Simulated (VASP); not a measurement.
Here is the system:

```
CELL_PARAMETERS angstrom
      0.00000     2.83421     2.83421
      2.83421     0.00000     2.83421
      2.83421     2.83421     0.00000
ATOMIC_POSITIONS crystal
  Ga 0.00000 0.00000 0.00000
  As 0.25000 0.25000 0.25000
```

Method: r2SCAN meta-GGA, VASP's PBE PAW potentials (set 64) (plane waves; VASP). Settings: 520 eV cut-off, 9×9×9 Γ-centred mesh, tetrahedra with Blöchl corrections, potentials Ga_d As.

The job: GaAs (zinc blende), 2 atoms, r2SCAN, static run, 520 eV, 9×9×9 Γ-centred mesh, followed by bands along a high-symmetry path (six segments of 10 k-points each). Roughly how much core time does it take on a busy server core?

About 2 core-minutes (one run on a shared machine, a rough figure). It had 35 irreducible k-points, 13 bands, up to 1247 plane waves and 19 electronic steps.

The compound is GaAs in the zinc blende structure. It was relaxed first.
